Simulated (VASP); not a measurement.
# Converging a slab model of Au(110)

Wanted: the error that each setting leaves in the work function or ionisation potential of Au(110).

Method: PBE; plane waves and PAW (Au), in the first sound run; inputs show where later runs differ, in VASP 6.6.1.

Most raw output is cut from this account.

## (1) The structure

The cell holds 7 atoms: 7 Au. Its edges and angles: a = 4.080 Å, b = 2.885 Å, c = 26.655 Å, α = 90.0°, β = 90.0°, γ = 90.0°. Vacuum lies along c.

## (2) The base run

The base run sets the number that all others are held against.

The input, INCAR:

```
SYSTEM = Au
PREC = Normal
ENCUT = 350
EDIFF = 1E-06
NELM = 120
ISMEAR = 1
SIGMA = 0.1
LREAL = .FALSE.
ALGO = Normal
GGA = PE
NBANDS = 47
LORBIT = 11
LWAVE = .FALSE.
LCHARG = .FALSE.
KPAR = 4
IDIPOL = 3
LDIPOL = .TRUE.
DIPOL = 0.5 0.5 0.5
LVHAR = .TRUE.
LVACPOTAV = .TRUE.
NEDOS = 1500
```

The input, POSCAR:

```
Au
1.0
    4.0800000000      0.0000000000      0.0000000000
    0.0000000000      2.8849956672      0.0000000000
    0.0000000000      0.0000000000     26.6549870017
Au
7
Direct
    0.0000000000      0.0000000000      0.3376478855
    0.5000000000      0.5000000000      0.3917652570
    0.0000000000      0.0000000000      0.4458826285
    0.5000000000      0.5000000000      0.5000000000
    0.0000000000      0.0000000000      0.5541173715
    0.5000000000      0.5000000000      0.6082347430
    0.0000000000      0.0000000000      0.6623521145
```

The input, KPOINTS:

```
Automatic mesh
0
Gamma
6 9 1
0 0 0
```

PAW data sets: Au (PBE family, release 64).

On the command line:

```sh
$ mpirun -np 4 vasp_std
```

It took 57 s on 4 MPI ranks of AMD EPYC 7R43, shared host; peak memory 0.92 GiB.

This run has no spin polarisation. Its electron count is odd, so without a moment it is a metal by construction.

This step gave:

```yaml
electronic_cycles: 20
electrons: 77
free_energy_toten: -21.10 eV
energy_at_zero_smearing: -21.10 eV
fermi_energy: 0.4519 eV
metallic: yes
dipole_moment: 0, 0, 0 e·Å
vacuum_levels: 5.433, 5.433 eV
work_functions_of_the_upper_and_lower_face: 4.981, 4.981 eV
highest_filled_level_below_the_vacuum: 4.981 eV
```

The planar average of the electrostatic potential oscillates, so the rows of the table below give means over windows of 1.48 Å about each position, cut where the curve ends. Its maxima inside the range that stand out by 2 % of the span (Å: eV): 9.7: -7.48, 11.2: -7.92, 12.6: -7.96, 14.1: -7.96, 15.4: -7.92, 16.9: -7.48. Its minima: 9.1: -10.2, 10.5: -11.0, 11.8: -11.1, 13.3: -11.2, 14.8: -11.1, 16.2: -11.0, 17.6: -10.2.

Zero at the Fermi level. Planar average of the electrostatic potential against height; means over each step:

| height (Å) | planar average of the electrostatic potential (eV) |
| --- | --- |
| 0.74 | 4.98 |
| 2.22 | 4.98 |
| 3.70 | 4.98 |
| 5.18 | 4.98 |
| 6.66 | 4.88 |
| 8.14 | -0.790 |
| 9.62 | -8.99 |
| 11.10 | -9.48 |
| 12.58 | -9.56 |
| 14.06 | -9.56 |
| 15.54 | -9.48 |
| 17.02 | -9.01 |
| 18.50 | -0.935 |
| 19.98 | 4.87 |
| 21.46 | 4.98 |
| 22.94 | 4.98 |
| 24.42 | 4.98 |
| 25.90 | 4.98 |

Density of states in the PAW spheres, an atom over height of the layer and energy from the Fermi level.

Ten even steps from '_' (0.04 states/eV) to '@' (3.27 states/eV), each cell a mean:
```
______________
______________
______________
______________
______________
::::::..::::::
@@%%**++**%%@@
@@**==**==**@@
%%--++==++--%%
%%++++++++++%%
**==========**
**++++==++++**
++##**##**##++
==##**##**##==
::++======++::
..==------==..
..====--====..
__--++++++--__
__::--==--::__
____......____
______________
______________
```
Columns: height of the layer (Å) from 9 to 17.7; rows upwards: energy from the Fermi level (eV) from -7.9 to 0.5.

Force by atom:

| atom | x (eV/Å) | y (eV/Å) | z (eV/Å) | size |
| --- | --- | --- | --- | --- |
| Au1 | 0.000 | 0.000 | 0.002 | 0.002 |
| Au2 | 0.000 | 0.000 | -0.652 | 0.652 |
| Au3 | 0.000 | 0.000 | -0.016 | 0.016 |
| Au4 | 0.000 | 0.000 | 0.000 | 0.000 |
| Au5 | 0.000 | 0.000 | 0.016 | 0.016 |
| Au6 | 0.000 | 0.000 | 0.652 | 0.652 |
| Au7 | 0.000 | 0.000 | -0.002 | 0.002 |

The highest filled level lies 4.98 eV below the vacuum at the upper face.

The map of layer states is cut here 0.5 eV above the Fermi level, so it leaves out the states above that.

## (3) Another mesh, mesh points along a 3, k-mesh 3×3×1

The mesh decides how well the Fermi level or the band edge is found.

INCAR, as its differences from that of step 2:

```diff
@@ -14,3 +14,3 @@
 LCHARG = .FALSE.
-KPAR = 4
+NCORE = 4
 IDIPOL = 3
@@ -20,2 +20 @@
 LVACPOTAV = .TRUE.
-NEDOS = 1500
```

POSCAR is that of step 2.

The input, KPOINTS:

```
Automatic mesh
0
Gamma
3 3 1
0 0 0
```

On the command line:

```sh
$ mpirun -np 4 vasp_std
```

Elapsed: 16 s, on 4 MPI ranks; peak memory 0.36 GiB.

This step gave:

- free energy (TOTEN): -21.60 eV
- energy at zero smearing: -21.60 eV
- Fermi energy: 0.4504 eV
- vacuum levels: 5.417, 5.417 eV
- work functions of the upper and lower face: 4.967, 4.967 eV
- highest filled level below the vacuum: 4.967 eV

Force by atom:

| atom | x (eV/Å) | y (eV/Å) | z (eV/Å) | size |
| --- | --- | --- | --- | --- |
| Au1 | 0.000 | 0.000 | 0.319 | 0.319 |
| Au2 | 0.000 | 0.000 | -0.742 | 0.742 |
| Au3 | 0.000 | 0.000 | -0.344 | 0.344 |
| Au4 | 0.000 | 0.000 | 0.000 | 0.000 |
| Au5 | 0.000 | 0.000 | 0.344 | 0.344 |
| Au6 | 0.000 | 0.000 | 0.742 | 0.742 |
| Au7 | 0.000 | 0.000 | -0.319 | 0.319 |

Against the base run its depth below the vacuum changes by -0.01 eV and the energy by -71.2 meV an atom.

## (4) Another mesh, mesh points along a 3, k-mesh 3×6×1

INCAR, as its differences from that of step 3:

```diff
@@ -14,3 +14,4 @@
 LCHARG = .FALSE.
-NCORE = 4
+KPAR = 2
+NCORE = 2
 IDIPOL = 3
```

POSCAR is that of step 3.

The input, KPOINTS:

```
Automatic mesh
0
Gamma
3 6 1
0 0 0
```

On the command line:

```sh
$ mpirun -np 4 vasp_std
```

It took 23 s on 4 MPI ranks; peak memory 0.59 GiB.

Against the base run its depth below the vacuum changes by +0.09 eV and the energy by +29.1 meV an atom.

## (5) Another mesh, mesh points along a 9, k-mesh 9×12×1

INCAR, as its differences from that of step 4:

```diff
@@ -14,4 +14,3 @@
 LCHARG = .FALSE.
-KPAR = 2
-NCORE = 2
+KPAR = 4
 IDIPOL = 3
```

POSCAR is that of step 4.

The input, KPOINTS:

```
Automatic mesh
0
Gamma
9 12 1
0 0 0
```

On the command line:

```sh
$ mpirun -np 4 vasp_std
```

Elapsed: 91 s, on 4 MPI ranks; peak memory 1.1 GiB.

Against the base run its depth below the vacuum changes by -0.04 eV and the energy by +4.0 meV an atom.

## (6) The series together

Times are for 4 MPI ranks of AMD EPYC 7R43, shared host. Results by setting:

| no. | mesh points along a | highest filled level below the vacuum (eV) | energy at zero smearing (eV) | time | memory (GiB) |
| --- | --- | --- | --- | --- | --- |
| 1 | 3 | 4.967 | -21.60 | 16 s | 0.36 |
| 2 | 3 | 5.070 | -20.89 | 23 s | 0.59 |
| 3 | 9 | 4.941 | -21.07 | 91 s | 1.1 |

## (7) Another vacuum, vacuum width 5

Too little vacuum lets the faces of neighbouring images overlap, and too much only costs plane waves.

INCAR is that of step 5.

The input, POSCAR:

```
Au
1.0
    4.0800000000      0.0000000000      0.0000000000
    0.0000000000      2.8849956672      0.0000000000
    0.0000000000      0.0000000000     13.6549870017
Au
7
Direct
    0.0000000000      0.0000000000      0.1830832940
    0.5000000000      0.5000000000      0.2887221960
    0.0000000000      0.0000000000      0.3943610980
    0.5000000000      0.5000000000      0.5000000000
    0.0000000000      0.0000000000      0.6056389020
    0.5000000000      0.5000000000      0.7112778040
    0.0000000000      0.0000000000      0.8169167060
```

The input, KPOINTS:

```
Automatic mesh
0
Gamma
6 9 1
0 0 0
```

On the command line:

```sh
$ mpirun -np 4 vasp_std
```

Run time: 21 s. Hardware: 4 MPI ranks; peak memory 0.61 GiB; 79 s of CPU time.

This step gave:

```yaml
electronic_cycles: 14
free_energy_toten: -21.04 eV
energy_at_zero_smearing: -21.03 eV
fermi_energy: 5.638 eV
```

Force by atom:

| atom | x (eV/Å) | y (eV/Å) | z (eV/Å) | size |
| --- | --- | --- | --- | --- |
| Au1 | 0.000 | 0.000 | 0.024 | 0.024 |
| Au2 | 0.000 | 0.000 | -0.644 | 0.644 |
| Au3 | 0.000 | 0.000 | 0.004 | 0.004 |
| Au4 | 0.000 | 0.000 | 0.000 | 0.000 |
| Au5 | 0.000 | 0.000 | -0.004 | 0.004 |
| Au6 | 0.000 | 0.000 | 0.644 | 0.644 |
| Au7 | 0.000 | 0.000 | -0.024 | 0.024 |

The program found no flat vacuum in this gap and printed no vacuum level, so no level below the vacuum can be given.

## (8) Another vacuum, vacuum width 8

INCAR is that of step 7.

The input, POSCAR:

```
Au
1.0
    4.0800000000      0.0000000000      0.0000000000
    0.0000000000      2.8849956672      0.0000000000
    0.0000000000      0.0000000000     16.6549870017
Au
7
Direct
    0.0000000000      0.0000000000      0.2401683051
    0.5000000000      0.5000000000      0.3267788701
    0.0000000000      0.0000000000      0.4133894350
    0.5000000000      0.5000000000      0.5000000000
    0.0000000000      0.0000000000      0.5866105650
    0.5000000000      0.5000000000      0.6732211299
    0.0000000000      0.0000000000      0.7598316949
```

KPOINTS is that of step 7.

On the command line:

```sh
$ mpirun -np 4 vasp_std
```

It took 28 s on 4 MPI ranks; peak memory 0.68 GiB; 1.8 min of CPU time.

Against the base run its depth below the vacuum changes by -0.05 eV and the energy by +1.1 meV an atom.

## (9) Another vacuum, vacuum width 24

INCAR is that of step 8.

The input, POSCAR:

```
Au
1.0
    4.0800000000      0.0000000000      0.0000000000
    0.0000000000      2.8849956672      0.0000000000
    0.0000000000      0.0000000000     32.6549870017
Au
7
Direct
    0.0000000000      0.0000000000      0.3674783273
    0.5000000000      0.5000000000      0.4116522182
    0.0000000000      0.0000000000      0.4558261091
    0.5000000000      0.5000000000      0.5000000000
    0.0000000000      0.0000000000      0.5441738909
    0.5000000000      0.5000000000      0.5883477818
    0.0000000000      0.0000000000      0.6325216727
```

KPOINTS is that of step 8.

On the command line:

```sh
$ mpirun -np 4 vasp_std
```

It took 58 s on 4 MPI ranks; peak memory 1 GiB; 3.8 min of CPU time.

Against the base run its depth below the vacuum changes by +0.00 eV and the energy by -0.1 meV an atom.

## (10) The series together

Times are for 4 MPI ranks of AMD EPYC 7R43, shared host. Results by setting:

| no. | vacuum width | electronic cycles | free energy (TOTEN) (eV) | pressure (GPa) | time | memory (GiB) |
| --- | --- | --- | --- | --- | --- | --- |
| 1 | 5 | 14 | -21.04 | 2.204 | 21 s | 0.61 |
| 2 | 8 | 14 | -21.09 | 1.596 | 28 s | 0.68 |
| 3 | 24 | 21 | -21.10 | 0.7986 | 58 s | 1.0 |

## (11) A lower cutoff, ENCUT 210

A lower cutoff is cheaper, and the test is whether a potential difference survives it better than the total energy.

INCAR, as its differences from that of step 9:

```diff
@@ -2,3 +2,3 @@
 PREC = Normal
-ENCUT = 350
+ENCUT = 210
 EDIFF = 1E-06
```

The input, POSCAR:

```
Au
1.0
    4.0800000000      0.0000000000      0.0000000000
    0.0000000000      2.8849956672      0.0000000000
    0.0000000000      0.0000000000     26.6549870017
Au
7
Direct
    0.0000000000      0.0000000000      0.3376478855
    0.5000000000      0.5000000000      0.3917652570
    0.0000000000      0.0000000000      0.4458826285
    0.5000000000      0.5000000000      0.5000000000
    0.0000000000      0.0000000000      0.5541173715
    0.5000000000      0.5000000000      0.6082347430
    0.0000000000      0.0000000000      0.6623521145
```

KPOINTS is that of step 9.

On the command line:

```sh
$ mpirun -np 4 vasp_std
```

It took 18 s on 4 MPI ranks; peak memory 0.55 GiB.

Numbers from this step:

| Item | Value |
| --- | --- |
| electronic cycles | 16 |
| free energy (TOTEN) | -20.94 eV |
| energy at zero smearing | -20.94 eV |
| Fermi energy | 0.4418 eV |
| highest filled level below the vacuum | 5.000 eV |

Against the base run its depth below the vacuum changes by +0.02 eV and the energy by +22.8 meV an atom. The program printed no vacuum level, so the number is read from the planar average a third of the way across the gap.

## (12) A lower cutoff, ENCUT 280

INCAR, as its differences from that of step 11:

```diff
@@ -2,3 +2,3 @@
 PREC = Normal
-ENCUT = 210
+ENCUT = 280
 EDIFF = 1E-06
```

POSCAR is that of step 11.

KPOINTS is that of step 11.

On the command line:

```sh
$ mpirun -np 4 vasp_std
```

It took 35 s on 4 MPI ranks; peak memory 0.71 GiB.

This step gave:

| Item | Value |
| --- | --- |
| electronic cycles | 20 |
| free energy (TOTEN) | -21.16 eV |
| energy at zero smearing | -21.16 eV |
| Fermi energy | 0.4508 eV |
| vacuum levels | 5.42, 5.42 eV |
| work functions of the upper and lower face | 4.969, 4.969 eV |
| highest filled level below the vacuum | 4.969 eV |

Against the base run its depth below the vacuum changes by -0.01 eV and the energy by -8.5 meV an atom.

## (13) Another smearing width, SIGMA 0.02

The width trades sharpness at the Fermi level against the mesh needed.

INCAR, as its differences from that of step 12:

```diff
@@ -2,3 +2,3 @@
 PREC = Normal
-ENCUT = 280
+ENCUT = 350
 EDIFF = 1E-06
@@ -6,3 +6,3 @@
 ISMEAR = 1
-SIGMA = 0.1
+SIGMA = 0.02
 LREAL = .FALSE.
```

POSCAR is that of step 12.

KPOINTS is that of step 12.

On the command line:

```sh
$ mpirun -np 4 vasp_std
```

It took 51 s on 4 MPI ranks; peak memory 0.91 GiB; 3.3 min of CPU time.

Numbers from this step:

| Property | Result |
| --- | --- |
| electronic cycles | 21 |
| free energy (TOTEN) | -21.10 eV |
| energy at zero smearing | -21.10 eV |
| Fermi energy | 0.4599 eV |
| vacuum levels | 5.439, 5.439 eV |
| work functions of the upper and lower face | 4.979, 4.979 eV |
| highest filled level below the vacuum | 4.979 eV |

Against the base run its depth below the vacuum changes by -0.00 eV and the energy by +0.2 meV an atom.

## (14) Another smearing width, SIGMA 0.4

INCAR, as its differences from that of step 13:

```diff
@@ -6,3 +6,3 @@
 ISMEAR = 1
-SIGMA = 0.02
+SIGMA = 0.4
 LREAL = .FALSE.
```

POSCAR is that of step 13.

KPOINTS is that of step 13.

On the command line:

```sh
$ mpirun -np 4 vasp_std
```

The job ended after 49 s (4 MPI ranks; peak memory 0.9 GiB; 3.2 min of CPU time).

This step gave:

```
electronic cycles                          : 20
free energy (TOTEN)                        : -21.11 eV
Fermi energy                               : 0.481 eV
vacuum levels                              : 5.429, 5.429 eV
work functions of the upper and lower face : 4.948, 4.948 eV
highest filled level below the vacuum      : 4.948 eV
```

Against the base run its depth below the vacuum changes by -0.03 eV and the energy by -0.8 meV an atom.

## (15) Another level, functional LDA, disp none

This step: LDA; plane waves and PAW (Au) (VASP 6.6.1).

Beside the numerical settings stands the choice of exchange and correlation.

INCAR, as its differences from that of step 14:

```diff
@@ -6,6 +6,6 @@
 ISMEAR = 1
-SIGMA = 0.4
+SIGMA = 0.1
 LREAL = .FALSE.
 ALGO = Normal
-GGA = PE
+GGA = CA
 NBANDS = 47
```

POSCAR is that of step 14.

KPOINTS is that of step 14.

On the command line:

```sh
$ mpirun -np 4 vasp_std
```

The job ended after 49 s (4 MPI ranks; peak memory 0.78 GiB; 3.2 min of CPU time).

The PAW data sets were made with PBE, though LDA sets exist; this is a small mismatch.

This step gave:

| Quantity | Value |
| --- | --- |
| free energy (TOTEN) | -29.14 eV |
| energy at zero smearing | -29.14 eV |
| Fermi energy | 0.0753 eV |
| vacuum levels | 5.463, 5.463 eV |
| work functions of the upper and lower face | 5.388, 5.388 eV |
| highest filled level below the vacuum | 5.388 eV |

Force by atom:

| atom | x (eV/Å) | y (eV/Å) | z (eV/Å) | size |
| --- | --- | --- | --- | --- |
| Au1 | 0.000 | 0.000 | 0.762 | 0.762 |
| Au2 | 0.000 | 0.000 | -0.482 | 0.482 |
| Au3 | 0.000 | 0.000 | -0.023 | 0.023 |
| Au4 | 0.000 | 0.000 | 0.000 | 0.000 |
| Au5 | 0.000 | 0.000 | 0.023 | 0.023 |
| Au6 | 0.000 | 0.000 | 0.482 | 0.482 |
| Au7 | 0.000 | 0.000 | -0.762 | 0.762 |

Against the base run its depth below the vacuum changes by +0.41 eV.

## (16) Another level, functional PBEsol, disp none

This step: PBEsol; plane waves and PAW (Au) (VASP 6.6.1).

INCAR, as its differences from that of step 15:

```diff
@@ -9,3 +9,3 @@
 ALGO = Normal
-GGA = CA
+GGA = PS
 NBANDS = 47
```

POSCAR is that of step 15.

KPOINTS is that of step 15.

On the command line:

```sh
$ mpirun -np 4 vasp_std
```

The job ended after 50 s (4 MPI ranks; peak memory 0.86 GiB; 3.2 min of CPU time).

The PAW data sets were made with PBE, which is usual practice but a small mismatch for other functionals.

Against the base run its depth below the vacuum changes by +0.12 eV.

## (17) Another level, functional RPBE, disp none

This step: RPBE; plane waves and PAW (Au) (VASP 6.6.1).

INCAR, as its differences from that of step 16:

```diff
@@ -9,3 +9,3 @@
 ALGO = Normal
-GGA = PS
+GGA = RP
 NBANDS = 47
```

POSCAR is that of step 16.

KPOINTS is that of step 16.

On the command line:

```sh
$ mpirun -np 4 vasp_std
```

Wall time 49 s (4 MPI ranks); peak memory 0.88 GiB.

Against the base run its depth below the vacuum changes by -0.18 eV.

(Continued in part 2 of 2.)

[Lines on the potential files, build, host, timing and source positions are cut from VASP's logs without a mark.]

[Logs are printed without paths, hosts, clocks, repeated set-up lines and the standing remarks that a program may print on its own settings, such as how far it seeks lower states.]

[Hosts, paths, dates, database ids (printed as entryN), source tags and the programs' standing remarks are cut or masked in the printed files.]

[Runs that stopped without an error message from VASP are left out.]

[In band tables of VASP the shares of atoms and orbitals are scaled to a sum of 1 inside the atoms' spheres.]
